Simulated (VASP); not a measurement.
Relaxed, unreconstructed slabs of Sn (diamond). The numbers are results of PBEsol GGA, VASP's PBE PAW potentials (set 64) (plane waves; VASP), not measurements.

Slab and bulk use different k-meshes, so the surface energy is good to a few per cent at best.

Order the faces (111) [6 atoms], (100) [8 atoms] by surface energy, lowest first.

(111) [6 atoms] (0.71 J/m²), (100) [8 atoms] (1.03 J/m²)

And what are their work functions?

(111) [6 atoms] 4.44 eV, (100) [8 atoms] 4.66 eV.

The cell is a thin slab with vacuum, built from Sn (diamond, grey tin, stable below 13 °C).
